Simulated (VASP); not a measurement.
Calculation: PBEsol GGA, VASP's PBE PAW potentials (set 64) (plane waves; VASP 6.6.1).

Input for VASP

KPOINTS:
```
Automatic mesh
0
Gamma
  8 8 8
```

**INCAR**
```
# general
SYSTEM =Li2S
PREC   =Accurate
ENCUT  =620
LREAL  =.FALSE.   # projection in real space or not
LASPH  =.TRUE.   # aspherical one-centre terms

# electronic loop
EDIFF  =1E-6   # SCF stop (eV)
NELM   =100   # most electronic steps
ALGO   =Normal

# smearing
ISMEAR =0   # Gaussian
SIGMA  =0.05   # width (eV)

# functional
GGA    =PS

# ions
IBRION =2   # conjugate gradients
NSW    =40   # most ionic steps
ISIF   =3
EDIFFG =-0.02   # ionic stop
PSTRESS=300

# output
LWAVE  =.FALSE.
LCHARG =.FALSE.
```

**POSCAR**
```
Li2S
1
    0.0000000000     2.5114726514     2.5114726514
    2.5114726514     0.0000000000     2.5114726514
    2.5114726514     2.5114726514     0.0000000000
Li S
2 1
Direct
  0.2500000000   0.2500000000   0.2500000000
  0.7500000000   0.7500000000   0.7500000000
  0.0000000000   0.0000000000   0.0000000000
```

POTCAR, in this order: Li_sv S (PBE.64 set). Program: vasp_std.

The resulting files:

OUTCAR:
```
 ion  position               nearest neighbor table
   1  0.250  0.250  0.250-   3 2.17   3 2.17   3 2.17   3 2.17   2 2.51   2 2.51   2 2.51   2 2.51
                             2 2.51   2 2.51
   2  0.750  0.750  0.750-   3 2.17   3 2.17   3 2.17   3 2.17   1 2.51   1 2.51   1 2.51   1 2.51
                             1 2.51   1 2.51
   3  0.000  0.000  0.000-   2 2.17   2 2.17   2 2.17   1 2.17   2 2.17   1 2.17   1 2.17   1 2.17
  LATTYP: Found a face centered cubic cell.
 ALAT       =     5.0229453028
 Subroutine PRICEL returns:
 Original cell was already a primitive cell.
 Subroutine GETGRP returns: Found 48 space group operations
The static configuration has the point symmetry O_h .
The dynamic configuration has the point symmetry O_h .
 Subroutine INISYM returns: Found 48 space group operations
 Subroutine IBZKPT returns following result:
 Found     29 irreducible k-points:

 Following reciprocal coordinates:
            Coordinates               Weight
  0.000000  0.000000  0.000000      1.000000
  0.125000  0.000000  0.000000      8.000000
  0.250000  0.000000  0.000000      8.000000
  0.375000  0.000000  0.000000      8.000000
  0.500000  0.000000  0.000000      4.000000
  0.125000  0.125000  0.000000      6.000000
...
```

File OSZICAR:
```
       N       E                     dE             d eps       ncg     rms          rms(c)
DAV:   1     0.489617631903E+02    0.48962E+02   -0.66752E+03   580   0.139E+03
DAV:   2    -0.605541941744E+01   -0.55017E+02   -0.52807E+02   710   0.238E+02
DAV:   3    -0.115604271471E+02   -0.55050E+01   -0.54881E+01  1018   0.611E+01
DAV:   4    -0.116985099947E+02   -0.13808E+00   -0.13789E+00   812   0.117E+01
DAV:   5    -0.117015879444E+02   -0.30779E-02   -0.30764E-02   900   0.142E+00    0.472E+00
DAV:   6    -0.114290843970E+02    0.27250E+00   -0.49806E-01   628   0.356E+00    0.355E+00
DAV:   7    -0.114049774792E+02    0.24107E-01   -0.21672E-01   816   0.262E+00    0.210E+00
DAV:   8    -0.114107166683E+02   -0.57392E-02   -0.32538E-02   644   0.162E+00    0.729E-01
DAV:   9    -0.114101993590E+02    0.51731E-03   -0.20559E-03   788   0.325E-01    0.169E-01
DAV:  10    -0.114103412332E+02   -0.14187E-03   -0.36797E-04   644   0.229E-01    0.472E-02
DAV:  11    -0.114103445501E+02   -0.33169E-05   -0.25041E-05   848   0.593E-02    0.206E-02
DAV:  12    -0.114103452595E+02   -0.70941E-06   -0.25535E-06   754   0.147E-02
   1 F= -.54780053E+01 E0= -.54780053E+01  d E =-.547801E+01
```

### OUTCAR
```
------------------------ aborting loop because EDIFF is reached ----------------------------------------
  FORCE on cell =-STRESS in cart. coord.  units (eV):
  Direction    XX          YY          ZZ          XY          YZ          ZX
  --------------------------------------------------------------------------------------
  Total        5.9534951      5.9534951      5.9534951      0.0000000      0.0000000     -0.0000000
  in kB      301.0698242    301.0698242    301.0698242      0.0000000      0.0000000     -0.0000000
  external PRESSURE =       1.0698242 kB  Pullay stress =     300.0000000 kB
  volume of cell :       31.68
      direct lattice vectors                 reciprocal lattice vectors
     0.000000000  2.511472651  2.511472651    -0.199086381  0.199086381  0.199086381
     2.511472651  0.000000000  2.511472651     0.199086381 -0.199086381  0.199086381
     2.511472651  2.511472651  0.000000000     0.199086381  0.199086381 -0.199086381
 POSITION                                       TOTAL-FORCE (eV/Angst)
 -----------------------------------------------------------------------------------
      1.25574      1.25574      1.25574         0.000000      0.000000     -0.000000
      3.76721      3.76721      3.76721        -0.000000     -0.000000      0.000000
      0.00000      0.00000      0.00000         0.000000     -0.000000     -0.000000
 -----------------------------------------------------------------------------------
    total drift:                                0.000000     -0.000000      0.000000
  FREE ENERGIE OF THE ION-ELECTRON SYSTEM (eV)
  ---------------------------------------------------
  free  energy   TOTEN  =       -11.4103452595 eV

  energy  without entropy=      -11.4103452595  energy(sigma->0) =      -11.41034526
  enthalpy is  TOTEN    =        -5.4780053405 eV   P V=        5.9323399190

 reached required accuracy - stopping structural energy minimisation
```
(Selected blocks of OUTCAR.)

The compound is Li2S in the antifluorite structure. It was relaxed first under an external pressure of 30 GPa.
